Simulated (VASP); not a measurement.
Given:

```xyz
2
Lattice="0.0000 3.5156 3.5156 3.5156 0.0000 3.5156 3.5156 3.5156 0.0000" Properties=species:S:1:pos:R:3 pbc="T T T"
Cs     0.0000     0.0000     0.0000
Br     3.5156     3.5156     3.5156
```

Calculation: LDA (Ceperley-Alder, Perdew-Zunger), VASP's LDA PAW potentials (set 64) (plane waves; VASP 6.6.1). Run with 400 eV cut-off, 7×7×7 Γ-centred mesh, tetrahedra with Blöchl corrections, potentials Cs_sv Br.

Unless said otherwise, spin-orbit coupling is left out, though it shifts the bands of the heavy elements here.

Tabulate the total density of states (states/eV per cell) against energy (eV; zero at the valence-band maximum or, without a gap, the Fermi level). Give values at single energies some 0.4 to 0.5 eV apart, not averages between them; narrow peaks can then be missed or look too heavy, so the rows don't sum to the number of states in a band. Each value is VASP's mean over the narrow grid step that ends at that energy, so a row just above zero can still hold states from just below the valence-band maximum.

```
E (eV) | DOS (states/eV)
    -9.94 |  0.00
    -9.46 |  0.00
    -8.98 |  0.00
    -8.62 |  0.00
    -8.14 |  0.00
    -7.66 |  0.00
    -7.18 |  0.00
    -6.82 |  0.00
    -6.34 | # 0.37
    -5.86 | ############################## 17.7
    -5.38 |  0.00
    -5.02 |  0.00
    -4.54 |  0.00
    -4.06 |  0.00
    -3.58 |  0.00
    -3.10 |  0.00
    -2.74 |  0.00
    -2.26 |  0.00
    -1.78 |  0.00
    -1.30 |  0.00
    -0.94 |  0.01
    -0.46 | ########## 6.18
     0.02 | ### 1.65
     0.50 |  0.00
     0.86 |  0.00
     1.34 |  0.00
     1.82 |  0.00
     2.30 |  0.00
     2.78 |  0.00
     3.14 |  0.00
     3.62 |  0.00
     4.10 |  0.00
     4.58 |  0.06
     4.94 | # 0.51
     5.42 | ## 1.15
     5.90 | #### 2.54
     6.38 | ### 2.03
     6.74 | ####### 3.93
     7.22 | # 0.73
     7.70 | #### 2.34
```
Within 2 eV below the valence-band maximum the largest weight inside VASP's projection spheres is Br p.

The structure comes from a computed database's CsBr entry (Fm-3m); CsBr ordinarily crystallises in the CsCl structure (Pm-3m) instead. It was relaxed first, which changed the volume by -11 %.
